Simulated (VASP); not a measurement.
**A VASP study of AlBiBN (BEEF-vdW): structure first, properties next**

What structure does AlBiBN take at this level, and what are its properties? The steps: rough relaxation of the start cell, full relaxation (BEEF-vdW) and second relaxation. The cell is invented: it takes the structure of a Materials Project entry for AlN (space group 216 there), with some of its atoms replaced by other elements, volume scaled by an estimate. It may not be a known or stable phase.

Method: BEEF-vdW; plane waves and PAW (Bi_d, Al, N, B); invented cell, in VASP 6.6.1.

## (1) The structure

Before any relaxation, the start is as follows. The structure is trigonal, space group R3m (No. 160). The conventional cell has a = 3.272 Å, b = 3.272 Å, c = 16.031 Å, α = 90.00°, β = 90.00°, γ = 120.00°. Nearest to Bi lie 1 B at 2.00 Å and 3 Al at 2.00 Å. Nearest to Al lie 1 N at 2.00 Å and 3 Bi at 2.00 Å. Nearest to N lie 1 Al at 2.00 Å and 3 B at 2.00 Å. Nearest to B lie 1 Bi at 2.00 Å and 3 N at 2.00 Å. It derives from AlN. it takes the structure of a Materials Project entry for AlN (space group 216 there), with some of its atoms replaced by other elements, volume scaled by an estimate. Farther neighbours and most contacts between anions are not listed.

As a file:

```xyz
4
Lattice="1.6362 0.9446 5.3437 -1.6362 0.9446 5.3437 0.0000 -1.8893 5.3437" Properties=species:S:1:pos:R:3 pbc="T T T"
Bi    0.0000    0.0000   14.0272
Al    0.0000    0.0000    8.0156
N     0.0000    0.0000    6.0117
B     0.0000    0.0000    0.0000
```

## (2) Rough relaxation of the start cell

The start is only an estimate, so a cheap relaxation brings it near a minimum before any careful run. BEEF-vdW is fitted to surface and molecular data. LUSE_VDW switches on a nonlocal correlation term for dispersion.

Input file INCAR:

```
SYSTEM = AlBiBN
PREC = Normal
ENCUT = 520
EDIFF = 1E-05
NELM = 60
ISMEAR = 0
SIGMA = 0.05
LREAL = .FALSE.
ALGO = Fast
GGA = BF
LUSE_VDW = .TRUE.
ZAB_VDW = -1.8867
LASPH = .TRUE.
NBANDS = 19
LORBIT = 11
LWAVE = .FALSE.
LCHARG = .FALSE.
KPAR = 2
IBRION = 2
NSW = 40
ISIF = 3
EDIFFG = -0.04
```

Input file POSCAR:

```
AlBiBN
1.0
    1.6361710000      0.9446440000      5.3437110000
   -1.6361710000      0.9446440000      5.3437110000
    0.0000000000     -1.8892870000      5.3437110000
Bi Al N B
1 1 1 1
Direct
    0.8750000000      0.8750000000      0.8750000000
    0.5000000000      0.5000000000      0.5000000000
    0.3750000000      0.3750000000      0.3750000000
    0.0000000000      0.0000000000      0.0000000000
```

Input file KPOINTS:

```
Automatic mesh
0
Gamma
6 6 6
0 0 0
```

PAW data sets: Bi_d, Al, N and B (PBE family, release 64).

Run with:

```sh
$ mpirun -np 2 vasp_std
```

What it wrote:

```text
[banner, memory and clock lines left out]
running    2 mpi-ranks, on    1 nodes
[...]
**************************************************************************
     Initializing libbeef V0.1.3 with the BEEF-vdW functional.
     **************************************************************************

|                                                                             |
|               ----> ADVICE to this user running VASP <----                  |
|                                                                             |
|     You have switched on vdW-DFT.                                           |
|     This routine was written and supplied by Jiri Klimes. We recommend      |
|     that you carefully read and cite the following publications:            |
|       J. Klimes, D.R. Bowler, A. Michelides                                 |
|          J. Phys.: Cond Matt. 22 022201 (2010)                              |
|       J. Klimes, D.R. Bowler, A. Michelides                                 |
|          Phys. Rev. B. 83, 195131 (2011)                                    |
|     and references therein.                                                 |
|                                                                             |

|                                                                             |
|               ----> ADVICE to this user running VASP <----                  |
|                                                                             |
|     You enforced a specific xc type in the INCAR file but a different       |
|     [... a line on the potential file left out ...]
|     I HOPE YOU KNOW WHAT YOU ARE DOING!                                     |
|                                                                             |

 LDA part: xc-table for (Slater+PW92), standard interpolation
 POSCAR, INCAR and KPOINTS ok, starting setup
[...]
entering main loop
       N       E                     dE             d eps       ncg     rms          rms(c)
DAV:   1     0.240019526220E+03    0.24002E+03   -0.14116E+04  1216   0.163E+03
DAV:   2     0.218894010576E+02   -0.21813E+03   -0.21010E+03  1242   0.409E+02
DAV:   3    -0.904654896507E+00   -0.22794E+02   -0.22372E+02  1542   0.127E+02
DAV:   4    -0.163495667531E+01   -0.73030E+00   -0.72709E+00  1583   0.230E+01
[...]
RMM:  12    -0.231680797142E+00    0.12776E-03   -0.85597E-04  1564   0.229E-01    0.450E-02
RMM:  13    -0.231681381948E+00   -0.58481E-06   -0.22054E-04  1406   0.926E-02    0.202E-02
RMM:  14    -0.231677251259E+00    0.41307E-05   -0.28567E-05   981   0.430E-02
   1 F= -.23167725E+00 E0= -.23126291E+00  d E =-.231677E+00
[... from here on, the cycles between the ionic steps are left out ...]
   2 F= -.54265528E+01 E0= -.54237486E+01  d E =-.519488E+01
   4 F= -.10400037E+02 E0= -.10398178E+02  d E =-.101684E+02
   7 F= -.10746714E+02 E0= -.10745676E+02  d E =-.298125E+00
  10 F= -.11378204E+02 E0= -.11376317E+02  d E =-.541016E+00
  13 F= -.11719055E+02 E0= -.11718219E+02  d E =-.312706E+00
  16 F= -.12844918E+02 E0= -.12841620E+02  d E =-.259246E+00
  19 F= -.13209480E+02 E0= -.13205046E+02  d E =-.241100E+00
  22 F= -.13762637E+02 E0= -.13759176E+02  d E =-.794258E+00
  25 F= -.13779055E+02 E0= -.13775263E+02  d E =-.125302E-01
  28 F= -.13826523E+02 E0= -.13820990E+02  d E =-.599980E-01
  31 F= -.13837334E+02 E0= -.13831596E+02  d E =-.257945E-02
  34 F= -.13843918E+02 E0= -.13838220E+02  d E =-.916403E-02
  37 F= -.13846889E+02 E0= -.13840572E+02  d E =-.297096E-02
  39 F= -.13848307E+02 E0= -.13842128E+02  d E =-.109240E-02
  40 F= -.13848521E+02 E0= -.13842366E+02  d E =-.130663E-02
[...]
```

It took 12 min on 2 MPI ranks of AMD EPYC 9R45, shared host; peak memory 0.8 GiB.

The logs omit lines about the potential files and the build; timing stands in the text.

Parts of OUTCAR (step 2):

```text
 k-point     1 :       0.0000    0.0000    0.0000
  band No.  band energies     occupation
    ...
      8      -1.0445      2.00000
      9       3.1322      2.00000
     10       4.1333      2.00000
     11       4.1333      2.00000
     12       5.0895      2.00000
     13      10.6178      0.00000
     14      12.7520      0.00000
     15      13.6906      0.00000
     16      13.6906      0.00000
     17      16.5562      0.00000
    ...

Total vdW correction in eV:      3.6350096

  Total       -0.0692174     -0.0692174     -0.2340979      0.0000000     -0.0000000      0.0000000
  in kB       -1.9060397     -1.9060395     -6.4463566      0.0000000     -0.0000004      0.0000000
  external PRESSURE =      -3.4194786 kB  Pullay stress =       0.0000000 kB

 POSITION                                       TOTAL-FORCE (eV/Angst)
 -----------------------------------------------------------------------------------
      0.00000      0.00000     21.11064         0.000000      0.000000      0.035223
      0.00000      0.00000     10.59163         0.000000      0.000000      0.003850
      0.00000      0.00000      8.55188         0.000000      0.000000      0.020058
      0.00000      0.00000      0.89414        -0.000000     -0.000000     -0.059131
 -----------------------------------------------------------------------------------
    total drift:                                0.000000     -0.000002      0.143116

  FREE ENERGIE OF THE ION-ELECTRON SYSTEM (eV)
  ---------------------------------------------------
  free  energy   TOTEN  =       -13.8485208210 eV

  energy  without entropy=      -13.8362115100  energy(sigma->0) =      -13.84236617

Total vdW correction in eV:      3.6349718

[... 19 further parts left out ...]
[key lines of the parts left out:]
E-fermi :   8.8585
```

The relaxation used up its NSW steps before forces and stress met EDIFFG.

The next step goes on from the cell that it reached.

(Part 1 of 2 ends here.)

[Lines on the potential files, build, host, timing and source positions are cut from VASP's logs without a mark.]

[Logs are printed without paths, hosts, clocks, repeated set-up lines and the standing remarks that a program may print on its own settings, such as how far it seeks lower states.]

[Hosts, paths, dates, database ids (printed as entryN), source tags and the programs' standing remarks are cut or masked in the printed files.]

[A measured line is paired with the nearest computed mode of its activity, which favours agreement.]

[In band tables of VASP the shares of atoms and orbitals are scaled to a sum of 1 inside the atoms' spheres.]
